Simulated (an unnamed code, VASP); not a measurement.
# MgPbS3: VASP beside the unnamed code

One calculation is typed for both programs; each brings its own data sets. How far apart do they land? The cell is generated by rule, not measured, and may not be a known phase. The cell is taken from a series of runs on this material, whose earlier steps may have relaxed, scaled, displaced or heated it; both programs get it as it stands.

Program: the unnamed code. Level of theory: plane waves, with VASP 6.6.1 beside it; PBEsol. Results are calculated unless marked as measured.

The structure was built from a prototype and need not be the compound's stable phase.

### Step 1. The starting structure

The structure is orthorhombic, space group Pmm2 (No. 25). The conventional cell has a = 3.879 Å, b = 14.684 Å, c = 4.106 Å, α = 90.00°, β = 90.00°, γ = 90.00°. Nearest to Mg lie 6 S at 2.46 to 2.96 Å. Nearest to Mg lie 8 S at 2.67 to 2.98 Å. Pb has 6 S at 2.78 to 3.09 Å nearest. Nearest to S lie 2 S at 2.14 Å and 4 Mg at 2.67 to 2.98 Å. Nearest to S lie 4 Mg at 2.69 to 2.96 Å and 2 Pb at 2.78 Å. Nearest to S lie 1 Mg at 2.46 Å and 4 Pb at 2.81 to 2.88 Å. Farther neighbours and most contacts between anions are not listed.

### Step 2. The unnamed code: relaxation of cell and atoms, PBEsol

The unnamed code runs on its PAW soft_1 files.

The relaxed volume is the usual yardstick between codes: in a stiff, nearly cubic crystal its relative difference is about their pressure difference at one cell divided by the bulk modulus.

input.yaml

```yaml
crystal:
  lattice:
    - [3.8792692832, 0.0, 0.0]
    - [0.0, 14.6840190645, 0.0]
    - [0.0, 0.0, 4.1060439074]
  atoms:
    - { symbol: Mg, position: [0.0, 0.5, 0.5508377143] }
    - { symbol: Mg, position: [0.0, 0.0, 0.0631753233] }
    - { symbol: Pb, position: [0.5, 0.6891173003, 0.0741568896] }
    - { symbol: Pb, position: [0.5, 0.3108826997, 0.0741568896] }
    - { symbol: S, position: [0.5, 0.0, 0.510997761] }
    - { symbol: S, position: [0.5, 0.5, 0.0953411622] }
    - { symbol: S, position: [0.0, 0.6673337144, 0.5851200051] }
    - { symbol: S, position: [0.0, 0.3326662856, 0.5851200051] }
    - { symbol: S, position: [0.5, 0.8900981919, 0.8522332737] }
    - { symbol: S, position: [0.5, 0.1099018081, 0.8522332737] }
kpoints:
  mp_grid: { grid: [10, 4, 10] }
hamiltonian:
  xc: pbesol
  pseudopotentials: { kind: paw, paw: { folder: soft_1 }, xc_functional: pbe }
scf:
  occupations: { method: methfessel_paxton, width: 0.2 }
output:
  forces: true
  stress: true
  eigenvalues: true
relax:
  adjacent_minimum: "off"
  f_tol: 0.001
  max_steps: 60
  cell: { stress_tol: 0.01 }
```

On the command line:

```console
$ dft run input.yaml --threads 8 --pin off --max-ram 16384MiB --backend cpu --events-out ev --progress --plain --runs-dir out
```

Numbers of over 12 decimals in the logs are rounded to 6 here.

The program printed:

```text
Engine: dft, aarch64-unknown-linux-gnu
Pseudopotentials: kind: paw
Pseudopotential: Mg, paw, valence charge 10, recommended cutoff 420 eV (normal), soft_1/Mg.paw
Pseudopotential: Pb, paw, valence charge 14, recommended cutoff 420 eV (normal), soft_1/Pb.paw
Pseudopotential: S, paw, valence charge 6, recommended cutoff 420 eV (normal), soft_1/S.paw
Functional definition: PBEsol
  exchange = pbesol_x
  correlation = pbesol_c
Crystal: 10 atoms, lattice volume = 233.894 Å³
Basis set: ecut = 420 eV, 4597 PW (Γ), exchange–correlation on 54×200×60 points (8 copies of the dense FFT grid, shifted against one another)
Bands: 52, of which v1, the nominal top of the filled ones, is band 42 counted from 1 (41 counted from 0)
Symmetry: 4 space group operations
Space group: Pmm2 (ITA 25), of the structure as read, at distance tolerance 6.2e-5 Å
k-points: 108 of 400 (time reversal used)
Non-local potential: Mg, projectors of the file, l = 0: 3, l = 1: 2, l = 2: 1
Non-local potential: Pb, projectors of the file, l = 0: 2, l = 1: 2, l = 2: 2, l = 3: 1
Non-local potential: S, projectors of the file, l = 0: 2, l = 1: 2, l = 2: 1
PAW form: soft (Blöchl's): semilocal exchange-correlation on the pseudo side does not see the compensation charge
PAW frozen core: Mg, regenerated for the run's functional, and the local potential with it (the file was generated under x = pbe(κ = 0.804, μ = 0.219515), c = pbe(β = 0.066725))
PAW frozen core: Pb, regenerated for the run's functional, and the local potential with it (the file was generated under x = pbe(κ = 0.804, μ = 0.219515), c = pbe(β = 0.066725))
PAW frozen core: S, regenerated for the run's functional, and the local potential with it (the file was generated under x = pbe(κ = 0.804, μ = 0.219515), c = pbe(β = 0.066725))
PAW one-centre angular grid: Mg, 110 points (default); XC on 64 Gauss nodes
PAW one-centre angular grid: Pb, 590 points (default); XC on 64 Gauss nodes
PAW one-centre angular grid: S, 110 points (default); XC on 64 Gauss nodes
Initial density: superposition of atomic densities (chi_scale 0.1, normalization cell, long waves kept (reshape's long-wave potential 0.30 eV rms))
Initial wavefunctions: pseudopotential atomic-orbital guess
Functional: x = pbesol(κ = 0.804, μ = 0.123457), c = pbesol(β = 0.046)
SCF iter   1: F=—  HF=-32656.940830 eV  |F-HF|=—  |Δ(HF+E_count)|=         —  Δρ=4.19e-2  dr2=1.27e1  ethr=3.10e-3  ⟨swp⟩=10.1  Hψ=29607  notcnv=0
preconditioner: auto → Resta (q_TF=auto, 2.300 Å⁻¹)  ε∞=3.8  [insulator: Δε(μ)=0.560 eV  Ē_g=12.034 eV  σ=0.200 eV  W_gap=1.06  n_scr=54 (ndim 8)  ℏωp=20.0 eV  f_vac=0.021  D(μ)=-0.02/eV (n_scr^D=0)  ε∞_Penn≈3.8]
SCF iter   2: F=—  HF=-32654.335332 eV  |F-HF|=—  |Δ(HF+E_count)|=    2.61e0  S|Δr|=    0.00e0  Δρ=2.00e-2  dr2=1.27e0  ethr=3.10e-3  ⟨swp⟩=4.7  Hψ=13754  notcnv=0  defer=377
preconditioner: auto → LDOS  [metal: Δε(μ)=0.035 eV  Ē_g=12.035 eV  σ=0.200 eV  W_gap=0.15  n_scr=54 (ndim 8)  ℏωp=20.0 eV  f_vac=0.023  D(μ)=0.44/eV (n_scr^D=2)  β→1.0]
SCF iter   3: F=—  HF=-32654.243731 eV  |F-HF|=—  |Δ(HF+E_count)|=   9.16e-2  S|Δr|=    0.00e0  Δρ=1.03e-2  dr2=1.33e0  ethr=1.51e-3  ⟨swp⟩=3.5  Hψ=12774  notcnv=0  defer=332
SCF iter   4: F=—  HF=-32654.014633 eV  |F-HF|=—  |Δ(HF+E_count)|=   2.29e-1  S|Δr|=    0.00e0  Δρ=2.64e-3  dr2=5.33e-2  ethr=1.51e-3  ⟨swp⟩=3.5  Hψ=11282  notcnv=0  defer=349
SCF iter   5: F=—  HF=-32654.009144 eV  |F-HF|=—  |Δ(HF+E_count)|=   5.49e-3  S|Δr|=    0.00e0  Δρ=9.53e-4  dr2=5.12e-3  ethr=6.35e-5  ⟨swp⟩=2.1  Hψ=8094  notcnv=0  defer=336
SCF iter   6: F=—  HF=-32654.008523 eV  |F-HF|=—  |Δ(HF+E_count)|=   6.21e-4  S|Δr|=    0.00e0  Δρ=3.04e-4  dr2=8.57e-4  ethr=6.09e-6  ⟨swp⟩=2.1  Hψ=8949  notcnv=0  defer=330
SCF iter   7: F=—  HF=-32654.008486 eV  |F-HF|=—  |Δ(HF+E_count)|=   3.69e-5  S|Δr|=    0.00e0  Δρ=1.00e-4  dr2=2.64e-5  ethr=1.02e-6  ⟨swp⟩=2.0  Hψ=6977  notcnv=0  defer=330
SCF iter   8: F=—  HF=-32654.008373 eV  |F-HF|=—  |Δ(HF+E_count)|=   1.13e-4  S|Δr|=    0.00e0  Δρ=3.56e-5  dr2=4.17e-6  ethr=3.14e-8  ⟨swp⟩=2.0  Hψ=8957  notcnv=0  defer=330
SCF iter   9: F=—  HF=-32654.008376 eV  |F-HF|=—  |Δ(HF+E_count)|=   3.09e-6  S|Δr|=    0.00e0  Δρ=1.27e-5  dr2=6.55e-7  ethr=4.96e-9  ⟨swp⟩=2.0  Hψ=7537  notcnv=0  defer=330
SCF iter  10: F=-32654.008377 eV  HF=-32654.008377 eV  |F-HF|=2.41e-8  |Δ(HF+E_count)|=   2.76e-7  S|Δr|=    0.00e0  Δρ=3.39e-6  dr2=4.07e-8  ethr=1.19e-10  ⟨swp⟩=15.1  Hψ=36160  notcnv=0
SCF 1 converged in 10 iterations: F = -32654.008377 eV  dr2 = 4.07e-8
  greatest PAW one-centre occupation: 1.000 electrons in one spin orbital (limit 2), on the Mg atom at site 0 (counted from 0), in its partial waves of l = 0
[...]
SCF 7 converged in 9 iterations: F = -32654.008363 eV  dr2 = 1.79e-12
relax step   7: F+E_penalty+E_count = -32654.00836324 eV  Δ(F+E_penalty+E_count) = -6.073e-6 eV  max|allowed force component| = 5.153e-4 eV/Å  Δτ_max = 0.0019 Å  P = -0.001 GPa  Ω = 234.157 Å³  energy of the carried Pulay correction = -3.619e-5 eV  (9 SCF iters, accepted)
Initial wavefunctions: pseudopotential atomic-orbital guess (no wavefunctions were taken with the density)
[...]
SCF iter   1: F=—  HF=-32654.008514 eV  |F-HF|=—  |Δ(HF+E_count)|=         —  Δρ=2.18e-5  dr2=1.87e-7  ethr=3.13e-6  ⟨swp⟩=3.4  Hψ=42321  notcnv=0
eigensolver tolerance schedule: the retry pair's looser diagonalisation over-reported the residual by 14060.30 of it (diagonalisation noise at an unbounded share of the residual, at the tolerance the schedule requests for it); recorded, not acted on — ethr = c·dr2/N_el stays at c = 1.0e-1
SCF iter   2: F=—  HF=-32654.008399 eV  |F-HF|=—  |Δ(HF+E_count)|=   1.15e-4  S|Δr|=    0.00e0  Δρ=1.41e-5  dr2=1.14e-6  ethr=2.23e-10  ⟨swp⟩=4.2  Hψ=16491  notcnv=0
SCF iter   3: F=—  HF=-32654.008398 eV  |F-HF|=—  |Δ(HF+E_count)|=   3.01e-7  S|Δr|=    0.00e0  Δρ=4.86e-6  dr2=6.99e-8  ethr=2.23e-10  ⟨swp⟩=3.0  Hψ=10494  notcnv=0
SCF iter   4: F=—  HF=-32654.008398 eV  |F-HF|=—  |Δ(HF+E_count)|=   1.24e-7  S|Δr|=    0.00e0  Δρ=3.49e-6  dr2=4.24e-8  ethr=8.32e-11  ⟨swp⟩=2.0  Hψ=7751  notcnv=0
SCF iter   5: F=—  HF=-32654.008398 eV  |F-HF|=—  |Δ(HF+E_count)|=   8.13e-8  S|Δr|=    0.00e0  Δρ=1.69e-6  dr2=2.89e-8  ethr=5.04e-11  ⟨swp⟩=2.0  Hψ=7241  notcnv=0
SCF iter   6: F=—  HF=-32654.008398 eV  |F-HF|=—  |Δ(HF+E_count)|=   7.70e-9  S|Δr|=    0.00e0  Δρ=6.34e-7  dr2=8.93e-10  ethr=3.44e-11  ⟨swp⟩=2.0  Hψ=7301  notcnv=0
SCF iter   7: F=—  HF=-32654.008398 eV  |F-HF|=—  |Δ(HF+E_count)|=   9.98e-9  S|Δr|=    0.00e0  Δρ=1.98e-7  dr2=1.28e-10  ethr=1.06e-12  ⟨swp⟩=2.1  Hψ=8768  notcnv=0
SCF iter   8: F=—  HF=-32654.008398 eV  |F-HF|=—  |Δ(HF+E_count)|=  1.31e-10  S|Δr|=    0.00e0  Δρ=7.05e-8  dr2=1.45e-11  ethr=1.00e-12  ⟨swp⟩=1.0  Hψ=5616  notcnv=0
SCF iter   9: F=—  HF=-32654.008398 eV  |F-HF|=—  |Δ(HF+E_count)|=  2.18e-11  S|Δr|=    0.00e0  Δρ=3.79e-8  dr2=6.74e-12  ethr=1.00e-12  ⟨swp⟩=9.0  Hψ=30471  notcnv=0
SCF iter  10: F=-32654.008398 eV  HF=-32654.008398 eV  |F-HF|=1.09e-11  |Δ(HF+E_count)|=  3.64e-12  S|Δr|=    0.00e0  Δρ=1.59e-8  dr2=1.13e-12  ethr=1.00e-12  ⟨swp⟩=6.0  Hψ=23871  notcnv=0
SCF 8 converged in 10 iterations: F = -32654.008398 eV  dr2 = 1.13e-12
relax step   8: F+E_penalty+E_count = -32654.00839834 eV  Δ(F+E_penalty+E_count) = -3.510e-5 eV  max|allowed force component| = 5.151e-4 eV/Å  Δτ_max = 0.0000 Å  P = -0.001 GPa  Ω = 234.157 Å³  stress off target by 1.08e-3 GPa  SCF on the basis re-selected at this cell (its energy is not comparable with the rows above)  (10 SCF iters)
basis re-selected at this cell: Δ(F+E_penalty+E_count) = -3.510e-5 eV, ΔP = +0.000 GPa vs the last step (what re-selecting the basis moved, of the pressure what is left beyond the Pulay correction that the steps carried, after the strain that the cell walked since its last selection, with what the two solves' SCF thresholds leave and, on support functions, any second-order correction that the steps lacked; it is no m [...]
SCF converged after 10 iterations
Stability not checked: this state was not tested for a lower state beside it, because cold or Methfessel-Paxton smearing, or corrected tetrahedra, fill the levels in a way that the test cannot read (fill_not_monotonic; see scf.lower_state_search)
Free energy (F): -32654.008398 eV
Harris-Foulkes:  -32654.008398 eV  (|F-HF|=1.09e-11)
Internal energy: -32654.013316 eV  (E = F + TS)
E sigma→0 (E₀):  -32654.009628 eV
Entropy (-TS):   0.004917 eV (0.492 meV/atom)
Fermi energy:    6.663716 eV
Step filling:    the computed levels leave a gap of 0.0157 eV = 0.1 smearing widths at the electron count; against every level under it full and every level over it empty, smearing changes F+E_penalty+E_count by +0.907 meV and its σ→0 estimate by -0.322 meV
--- Per-component energies (eV) ---
  E_band       = -868.231277
  E_kinetic    = 1359.732142
  E_local      = -7275.035943  (includes V_loc(G=0)·N_el)
  E_nonlocal   = 1215.204522
  E_hartree    = 2677.660799
  E_xc         = -990.159070
  E_vxc        = -841.075320  (∫ρ·V_xc dr)
  E_paw        = -24618.090366  (= ΣΔE_a)
  E_vpaw       = -682.377944  (= ΣTr[D̂ρ^β])
  E_aug_tail   = -0.000326  (compensation charges beyond the density's cutoff)
  E_ewald      = -5023.938835
  E_core_change = 0.613761  (= ΣΔE_core)
  E_smearing   = 0.004917  (= −TS)
  E_closure    = -0.000000  (closes the sum)
  Σ components = -32654.008398   (vs F -32654.008398, Δ=0.00e0)
--- Forces (eV/Å), atoms counted from 1 ---
  atom   1  Mg     0.00000000     0.00000000    -0.00016871
  atom   2  Mg     0.00000000     0.00000000     0.00002709
  atom   3  Pb     0.00000000    -0.00011553    -0.00006091
  atom   4  Pb     0.00000000     0.00011553    -0.00006091
  atom   5  S      0.00000000     0.00000000    -0.00016073
  atom   6  S      0.00000000     0.00000000    -0.00039142
  atom   7  S     -0.00000000    -0.00051510     0.00034964
  atom   8  S     -0.00000000     0.00051510     0.00034964
  atom   9  S      0.00000000    -0.00000245     0.00005778
  atom  10  S      0.00000000     0.00000245     0.00005778
  max |Σ_I F_I| component: 7.46e-7 eV/Å
--- Stress (GPa, compression-positive) ---
       -0.000190       0.000000       0.000000
        0.000000      -0.001085       0.000000
        0.000000       0.000000      -0.000870
  P = ⅓ Tr σ = -0.0007 GPa (-0.007 kbar)
--- Band table (eV; the first three rows and the last of 108) ---
  k-point 0: bands = [... 38 lower, 5.2709, 5.6521, 6.0262, 6.1079, 6.8500, 7.1831, 7.4806, 9.1054, ... 6 higher]
  k-point 1: bands = [... 38 lower, 5.4354, 5.6623, 5.9433, 6.0554, 7.0832, 7.1477, 7.5795, 9.2748, ... 6 higher]
  k-point 2: bands = [... 38 lower, 5.6347, 5.7691, 5.8665, 5.9297, 6.9355, 7.7836, 7.8173, 9.6482, ... 6 higher]
  k-point 107: bands = [... 38 lower, 4.2254, 4.5121, 4.7048, 4.8052, 8.2656, 8.4800, 9.0570, 9.3431, ... 6 higher]
--- Relaxed structure (7 steps of the walk, 7 accepted, 1 SCFs on fresh bases) ---
  F+E_penalty+E_count = -32654.00839834 eV   max|allowed force component| = 5.151e-4 eV/Å   (the final SCF, on the basis selected at the relaxed cell)
  cell:  # Å, volume = 234.1570 Å³
    - [3.879609, 0.0, 0.0]
    - [0.0, 14.690185, 0.0]
    - [0.0, 0.0, 4.108581]
  atoms:
    - { symbol: Mg, position: [0, 0.5, 0.547610] }
    - { symbol: Mg, position: [0, 0, 0.065662] }
    - { symbol: Pb, position: [0.5, 0.688971, 0.071900] }
    - { symbol: Pb, position: [0.5, 0.311029, 0.071900] }
    - { symbol: S, position: [0.5, 0, 0.513347] }
    - { symbol: S, position: [0.5, 0.5, 0.095492] }
    - { symbol: S, position: [0, 0.667265, 0.584232] }
    - { symbol: S, position: [0, 0.332735, 0.584232] }
    - { symbol: S, position: [0.5, 0.890189, 0.854498] }
    - { symbol: S, position: [0.5, 0.109811, 0.854498] }
```

The job ended after 2.8 min (8 threads of Arm Neoverse V1, shared host; peak memory 1.4 GiB).

(Continued in part 2 of 2.)

[Lines on the potential files, build, host, timing and source positions are cut from VASP's logs without a mark.]

[Logs are printed without paths, hosts, clocks, repeated set-up lines and the standing remarks that a program may print on its own settings, such as how far it seeks lower states.]

[Hosts, paths, dates, database ids (printed as entryN), source tags and the programs' standing remarks are cut or masked in the printed files.]

[VASP runs that did not converge can be left out without a line of their own.]
